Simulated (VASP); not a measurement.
Given:

```
CdS
1.0
    2.09804    -3.63390     0.00000
    2.09804     3.63390     0.00000
    0.00000     0.00000     6.81490
Cd S
2 2
Direct
  0.66667   0.33333   0.50000
  0.33333   0.66667   0.00000
  0.67355   0.32645   0.87700
  0.33333   0.66667   0.37700
```

The numbers are results of PBE GGA, VASP's PBE PAW potentials (set 64) (plane waves; VASP 6.6.1), not measurements. Settings: 480 eV cut-off, 6×6×4 Γ-centred mesh, Gaussian smearing of 0.050 eV, potentials Cd S.

Give the force on each atom (eV/Å).

```json
[
 {"atom": "Cd1", "Fx": "0.000", "Fy": "-0.005", "Fz": "0.003"},
 {"atom": "Cd2", "Fx": "0.000", "Fy": "-0.206", "Fz": "0.011"},
 {"atom": "S3", "Fx": "0.000", "Fy": "0.233", "Fz": "-0.013"},
 {"atom": "S4", "Fx": "0.000", "Fy": "-0.023", "Fz": "0.000"}
]
```

Give the stress tensor in GPa (positive for a compressed cell).

```
 0.83   0.00   0.00
 0.00  -0.04  -0.24
 0.00  -0.24   0.45
```
The pressure is its mean diagonal, 0.41 GPa.

The compound is CdS in the wurtzite structure. This cell was strained or had an atom moved on purpose.
